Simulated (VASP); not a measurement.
# Cs2PdBr6 (Fm-3m) in VASP: single point with r2SCAN

Aim: the single point of Cs2PdBr6 with r2SCAN.

All numbers are computed with VASP 6.6.1; they aren't measurements. Logs are shortened: lines on timing, memory, paths and dates and some standing lists are left out, and cuts for length are marked.

### Step 1. The cell of the first run

It takes space group Fm-3m (No. 225, cubic). The conventional cell has a = 10.425 Å, b = 10.425 Å, c = 10.425 Å, α = 90.00°, β = 90.00°, γ = 90.00°. Within 3.3 Å of Br (site symmetry 4mm) lie 1 Pd at 2.48 Å. Pd (site symmetry m-3m) has 6 Br at 2.48 Å within 3.3 Å. Cs (site symmetry -43m) has 12 Br at 3.69 Å and 4 Pd at 4.51 Å within 4.8 Å.

### Step 2. Single point, r2SCAN

POSCAR

```
Cs2PdBr6
1.0
    0.0000000000      5.2125970000      5.2125970000
    5.2125970000      0.0000000000      5.2125970000
    5.2125970000      5.2125970000      0.0000000000
Br Pd Cs
6 1 2
Direct
    0.7620000000      0.2380000000      0.2380000000
    0.2380000000      0.7620000000      0.2380000000
    0.2380000000      0.7620000000      0.7620000000
    0.7620000000      0.2380000000      0.7620000000
    0.2380000000      0.2380000000      0.7620000000
    0.7620000000      0.7620000000      0.2380000000
    0.0000000000      0.0000000000      0.0000000000
    0.2500000000      0.2500000000      0.2500000000
    0.7500000000      0.7500000000      0.7500000000
```

INCAR.step1

```
SYSTEM = Cs2PdBr6
  ALGO = Normal
  EDIFF = 1E-4
  ENCUT = 520
  GGA = PE
  ISMEAR = -1
  LASPH = .TRUE.
  LCHARG = .FALSE.
  LREAL = .FALSE.
  LWAVE = .TRUE.
  NBANDS = 45
  NELM = 60
  PREC = Accurate
  SIGMA = 0.1
```

INCAR.step2

```
SYSTEM = Cs2PdBr6
  ALGO = Normal
  EDIFF = 1E-6
  ENCUT = 520
  ISIF = 2
  ISMEAR = -1
  ISTART = 1
  LASPH = .TRUE.
  LCHARG = .TRUE.
  LELF = .TRUE.
  LMIXTAU = .TRUE.
  LREAL = .FALSE.
  LVHAR = .TRUE.
  LWAVE = .FALSE.
  METAGGA = R2SCAN
  NBANDS = 45
  NELM = 60
  PREC = Accurate
  SIGMA = 0.1
```

KPOINTS

```
k-points
0
G
  6 6 6
  0 0 0
```

Potentials or basis: VASP PAW PBE potentials, release 64 (Br, Pd, Cs_sv).

Command:

```console
> cat potpaw_PBE.64/Br/POTCAR potpaw_PBE.64/Pd/POTCAR potpaw_PBE.64/Cs_sv/POTCAR > POTCAR
> cp INCAR.step1 INCAR
> mpirun -np 1 vasp_std > vasp.out
> cp INCAR.step2 INCAR
> mpirun -np 1 vasp_std > vasp.out
```

OUTCAR:

```text
SYSTEM = Cs2PdBr6
   EDIFF = 1E-6
   ENCUT = 520
   ISIF = 2
   ISMEAR = -1
   ISTART = 1
   LASPH = .TRUE.
   LREAL = .FALSE.
   METAGGA = R2SCAN
   NELM = 60
   PREC = Accurate

 ion  position               nearest neighbor table
   1  0.762  0.238  0.238-   7 2.48
   2  0.238  0.762  0.238-   7 2.48
   3  0.238  0.762  0.762-   7 2.48
   4  0.762  0.238  0.762-   7 2.48
   5  0.238  0.238  0.762-   7 2.48
   6  0.762  0.762  0.238-   7 2.48
   7  0.000  0.000  0.000-   1 2.48   2 2.48   3 2.48   4 2.48   5 2.48   6 2.48
   8  0.250  0.250  0.250-
   9  0.750  0.750  0.750-

  LATTYP: Found a face centered cubic cell.
 ALAT       =    10.4251940000

  Lattice vectors:

 A1 = (   0.0000000000,   5.2125970000,   5.2125970000)
 A2 = (   5.2125970000,   0.0000000000,   5.2125970000)
 A3 = (   5.2125970000,   5.2125970000,   0.0000000000)

Analysis of symmetry for initial positions (statically):
=====================================================================
 Subroutine PRICEL returns:
 Original cell was already a primitive cell.

 Routine SETGRP: Setting up the symmetry group for a
 face centered cubic supercell.

 Subroutine GETGRP returns: Found 48 space group operations
 (whereof 48 operations were pure point group operations)
 out of a pool of 48 trial point group operations.

The static configuration has the point symmetry O_h .

Analysis of symmetry for dynamics (positions and initial velocities):
=====================================================================
 Subroutine PRICEL returns:
 Original cell was already a primitive cell.

 Routine SETGRP: Setting up the symmetry group for a
 face centered cubic supercell.

 Subroutine GETGRP returns: Found 48 space group operations
 (whereof 48 operations were pure point group operations)
 out of a pool of 48 trial point group operations.

The dynamic configuration has the point symmetry O_h .

 Subroutine INISYM returns: Found 48 space group operations
 (whereof 48 operations are pure point group operations),
 and found     1 'primitive' translations

----------------------------------------------------------------------------------------

                                     Primitive cell

  volume of cell :     283.2647

  direct lattice vectors                    reciprocal lattice vectors
     0.000000000  5.212597000  5.212597000    -0.095921476  0.095921476  0.095921476
     5.212597000  0.000000000  5.212597000     0.095921476 -0.095921476  0.095921476
     5.212597000  5.212597000  0.000000000     0.095921476  0.095921476 -0.095921476

  length of vectors
     7.371725373  7.371725373  7.371725373     0.166140871  0.166140871  0.166140871

  position of ions in fractional coordinates (direct lattice)
     0.762000000  0.238000000  0.238000000
     0.238000000  0.762000000  0.238000000
     0.238000000  0.762000000  0.762000000
     0.762000000  0.238000000  0.762000000
     0.238000000  0.238000000  0.762000000
     0.762000000  0.762000000  0.238000000
     0.000000000  0.000000000  0.000000000
     0.250000000  0.250000000  0.250000000
     0.750000000  0.750000000  0.750000000

  ion indices of the primitive-cell ions
   primitive index   ion index
                 1           1
                 2           2
                 3           3
                 4           4
                 5           5
                 6           6
                 7           7
                 8           8
                 9           9

----------------------------------------------------------------------------------------

 KPOINTS: k-points

Automatic generation of k-mesh.
 Grid dimensions read from file:
 generate k-points for:    6    6    6

 Generating k-lattice:

  Cartesian coordinates                     Fractional coordinates (reciprocal lattice)
    -0.015986913  0.015986913  0.015986913     0.166666667  0.000000000  0.000000000
     0.015986913 -0.015986913  0.015986913     0.000000000  0.166666667  0.000000000
     0.015986913  0.015986913 -0.015986913     0.000000000  0.000000000  0.166666667

  Length of vectors
     0.027690145  0.027690145  0.027690145

  Shift w.r.t. Gamma in fractional coordinates (k-lattice)
     0.000000000  0.000000000  0.000000000

 Subroutine IBZKPT returns following result:
 ===========================================

 Found     16 irreducible k-points:

 Following reciprocal coordinates:
            Coordinates               Weight
  0.000000  0.000000  0.000000      1.000000
  0.166667  0.000000  0.000000      8.000000
  0.333333  0.000000  0.000000      8.000000
  0.500000  0.000000  0.000000      4.000000
  0.166667  0.166667  0.000000      6.000000
  0.333333  0.166667  0.000000     24.000000
[... 8 lines left out ...]
 -0.333333  0.333333  0.166667     24.000000
 -0.333333  0.500000  0.166667     12.000000
   k-points           NKPTS =     16   k-points in BZ     NKDIM =     16   number of bands    NBANDS=     45
   number of dos      NEDOS =    301   number of ions     NIONS =      9
   total plane-waves  NPLWV = 175616
   dimension x,y,z NGX =    56 NGY =   56 NGZ =   56
   dimension x,y,z NGXF=   112 NGYF=  112 NGZF=  112
   ions per type =               6   1   2
   NGX,Y,Z   is equivalent  to a cutoff of  12.63, 12.63, 12.63 a.u.
   NGXF,Y,Z  is equivalent  to a cutoff of  25.26, 25.26, 25.26 a.u.
 SYSTEM =  Cs2PdBr6
   PREC   = accura    normal or accurate (medium, high low for compatibility)
   ISTART =      1    job   : 0-new  1-cont  2-samecut
   ICHARG =      0    charge: 1-file 2-atom 10-const
   ISPIN  =      1    spin polarized calculation?
   LNONCOLLINEAR =      F non collinear calculations
   LSORBIT =      F    spin-orbit coupling
   LASPH  =      T    aspherical Exc in radial PAW
   ENCUT  =  520.0 eV  38.22 Ry    6.18 a.u.  13.71 13.71 13.71*2*pi/ulx,y,z
   NELM   =     60;   NELMIN=  2; NELMDL=  0     # of ELM steps
   EDIFF  = 0.1E-05   stopping-criterion for ELM
   LREAL  =      F    real-space projection
   EDIFFG = 0.1E-04   stopping-criterion for IOM
   NSW    =      0    number of steps for IOM
   IBRION =     -1    ionic relax: 0-MD 1-quasi-New 2-CG
   NFREE  =      0    steps in history (QN), initial steepest desc. (CG)
   ISIF   =      2    stress and relaxation
   ISYM   =      2    0-nonsym 1-usesym 2-fastsym
   POTIM  = 0.5000    time-step for ionic-motion
   TEBEG  =    0.0;   TEEND  =   0.0 temperature during run
   PSTRESS=    0.0 pullay stress
   NELECT =      70.0000    total number of electrons
   NUPDOWN=      -1.0000    fix difference up-down
   EMIN   =  10.00;   EMAX   =-10.00  energy-range for DOS
   EFERMI =   0.00;   METHOD = LEGACY
   ISMEAR =    -1;   SIGMA  =   0.10  broadening in eV -4-tet -1-fermi 0-gaus
   EFERMI_NEDOS =   21; number of points for ismear=-14 and -15
   IALGO  =     38    algorithm
   IMIX   =      4    mixing-type and parameters
     AMIX     =   0.40;   BMIX     =  1.00
     AMIX_MAG =   1.60;   BMIX_MAG =  1.00
  volume/ion in A,a.u.               =      31.47       212.40
  Fermi-wavevector in a.u.,A,eV,Ry     =   1.027330  1.941372 14.359687  1.055407
  Thomas-Fermi vector in A             =   2.161269
   LORBIT       =      0    0 simple, 1 ext, 2 COOP (PROOUT), +10 PAW based schemes
   METAGGA = R2SCAN    functional components
   LHFCALC =     F    Hartree Fock is set to
   AEXX    =    0.0000 exact exchange contribution
   IVDW    =     0    specifies the selected vdW correction
   LEPSILON=     F    determine dielectric tensor
   LRPA    =     F    only Hartree local field effects (RPA)
 non-spin polarized calculation
  energy-cutoff  :      520.00
  volume of cell :      283.26
 maximum number of plane-waves:      7668
   NGX = 27   NGY = 27   NGZ = 27

 number of electron      69.9999993 magnetization

 Free energy of the ion-electron system (eV)
  ---------------------------------------------------
  ext. energy  EPLUGINS =         0.00000000
  ---------------------------------------------------
  free energy    TOTEN  =      -163.12259313 eV

  energy without entropy =     -163.11490079  energy(sigma->0) =     -163.11874696

 E-fermi :   0.7625     XC(G=0):  -9.0626

 val. band max:        0.2992174644   @ k =   0.0000   0.0000   0.0000
 cond. band min:       1.0105230401   @ k =   0.5000   0.5000   0.0000
 fundamental gap:      0.7113055757
 Fermi energy:         0.7625328199

 k-point     1 :       0.0000    0.0000    0.0000
  band No.  band energies     occupation
      1     -19.4958      2.00000
      2     -19.4680      2.00000
      3     -14.2529      2.00000
      4     -13.6048      2.00000
      5     -13.6048      2.00000
      6     -13.6048      2.00000
[... 37 lines left out ...]
     44       7.3998      0.00000
     45       7.7823      0.00000

 k-point     2 :       0.1667    0.0000    0.0000
  band No.  band energies     occupation
      1     -19.4933      2.00000
      2     -19.4693      2.00000
      3     -14.2349      2.00000
      4     -13.6408      2.00000
      5     -13.5970      2.00000
      6     -13.5970      2.00000
[... 37 lines left out ...]
     44       7.6985      0.00000
     45       7.9359      0.00000

 k-point     3 :       0.3333    0.0000    0.0000
  band No.  band energies     occupation
      1     -19.4870      2.00000
      2     -19.4732      2.00000
      3     -14.1912      2.00000
      4     -13.7202      2.00000
      5     -13.5747      2.00000
      6     -13.5747      2.00000
[... 613 lines left out ...]
     44       8.8148      0.00000
     45       8.9625      0.00000

 k-point    16 :      -0.3333    0.5000    0.1667
  band No.  band energies     occupation
      1     -19.4810      2.00000
      2     -19.4765      2.00000
      3     -14.1389      2.00000
      4     -13.7250      2.00000
      5     -13.6221      2.00000
      6     -13.6136      2.00000
[... 37 lines left out ...]
     44       9.0907      0.00000
     45       9.1850      0.00000

------------------------ aborting loop because EDIFF is reached ----------------------------------------

  FORCE on cell =-STRESS in cart. coord.  units (eV):
  Direction    XX          YY          ZZ          XY          YZ          ZX
  --------------------------------------------------------------------------------------
  -------------------------------------------------------------------------------------
  Total        3.2009348      3.2009348      3.2009348      0.0000000      0.0000000     -0.0000000
  in kB       18.1048517     18.1048517     18.1048517      0.0000000      0.0000000     -0.0000000
  external PRESSURE =      18.1048517 kB  Pullay stress =       0.0000000 kB

 VOLUME and BASIS-vectors are now :
 -----------------------------------------------------------------------------
  energy-cutoff  :      520.00
  volume of cell :      283.26
      direct lattice vectors                 reciprocal lattice vectors
     0.000000000  5.212597000  5.212597000    -0.095921476  0.095921476  0.095921476
     5.212597000  0.000000000  5.212597000     0.095921476 -0.095921476  0.095921476
     5.212597000  5.212597000  0.000000000     0.095921476  0.095921476 -0.095921476

 POSITION                                       TOTAL-FORCE (eV/Angst)
 -----------------------------------------------------------------------------------
      2.48120      5.21260      5.21260         0.086649      0.000000     -0.000000
      5.21260      2.48120      5.21260        -0.000000      0.086649     -0.000000
      7.94400      5.21260      5.21260        -0.086649      0.000000     -0.000000
      5.21260      7.94400      5.21260        -0.000000     -0.086649     -0.000000
      5.21260      5.21260      2.48120        -0.000000      0.000000      0.086649
      5.21260      5.21260      7.94400        -0.000000      0.000000     -0.086649
      0.00000      0.00000      0.00000        -0.000000      0.000000     -0.000000
      2.60630      2.60630      2.60630        -0.000000     -0.000000     -0.000000
      7.81890      7.81890      7.81890        -0.000000      0.000000      0.000000
 -----------------------------------------------------------------------------------
    total drift:                                0.000000      0.000000      0.000000

  FREE ENERGIE OF THE ION-ELECTRON SYSTEM (eV)
  ---------------------------------------------------
  free  energy   TOTEN  =      -163.1225931282 eV

  energy  without entropy=     -163.1149007854  energy(sigma->0) =     -163.11874696
```

Run time: 18 min. Hardware: 1 thread of Intel Xeon Platinum 8375C at 2.90GHz (Ice Lake), shared host; peak memory 0.57 GiB.

Results:

| Item | Value |
| --- | --- |
| Free energy | -163.1226 eV |
| Pressure | 1.8 GPa |
| Largest force | 0.087 eV/Å |
| Band gap on the k mesh | 0.71 eV (least direct gap 0.74 eV) |

Forces on the atoms (eV/Å):
```
Br   0.087  0.000  0.000
Br   0.000  0.087  0.000
Br  -0.087  0.000  0.000
Br   0.000 -0.087  0.000
Br   0.000  0.000  0.087
Br   0.000  0.000 -0.087
Pd   0.000  0.000  0.000
Cs   0.000  0.000  0.000
Cs   0.000  0.000  0.000
```

Levels at points of the mesh, in eV from the valence-band top:
```tsv
k point	band 32	band 33	band 34	band 35	band 36	band 37	band 38	band 39
(0.00, 0.00, 0.00)	-0.27	0.00	0.00	0.00	1.81	1.81	6.03	6.05
(0.50, 0.00, 0.00)	-0.56	-0.39	-0.39	-0.34	1.50	1.50	7.38	7.38
(0.50, 0.50, 0.00)	-0.62	-0.57	-0.57	-0.03	0.71	1.79	7.66	7.77
```

Caveat: the PAW data sets were made with another functional, which shifts forces and pressure a little; spin-orbit coupling is left out, which moves the levels of the heavy elements. A k mesh can miss the band edges.
